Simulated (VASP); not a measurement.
These are PBEsol GGA, VASP's PBE PAW potentials (set 64) (plane waves; VASP) values and carry that method's errors. For the alloy's cell: Numerical set-up: 400 eV cut-off, 5×5×11 Γ-centred mesh, tetrahedra with Blöchl corrections, potentials Sn_d Si.

```json
[
 {"end member": "Si (diamond)", "E (eV/atom)": "-5.7459", "V (Å³/atom)": "20.08", "gap (eV)": "0.46"},
 {"end member": "Sn (diamond)", "E (eV/atom)": "-4.2319", "V (Å³/atom)": "34.93", "gap (eV)": "0.00"}
]
```

An ordered cell with a fraction 0.25 of the second end member relaxes to

```
CELL_PARAMETERS angstrom
     -0.12651     5.66069     5.75852
      5.66069    -0.12651     5.75852
      2.76709     2.76709     0.00000
ATOMIC_POSITIONS crystal
  Sn 0.98133 0.98133 0.03734
  Sn 0.14367 0.14367 0.21266
  Si 0.99006 0.52009 0.98985
  Si 0.13494 0.60491 0.26015
  Si 0.52009 0.99006 0.98985
  Si 0.60491 0.13494 0.26015
  Si 0.49916 0.49916 0.00167
  Si 0.62584 0.62584 0.24833
```

Unless said otherwise, spin-orbit coupling is left out, though it shifts the bands of the heavy elements here.

### Question
Estimate the mixing energy, the deviation from a linear volume and the gap.

### Answer
Its energy is -5.2048 eV/atom, so the mixing energy is 163 meV/atom. The volume of 23.05 Å³/atom lies -3.1 % from the linear mean. The cell is without a gap at this level.
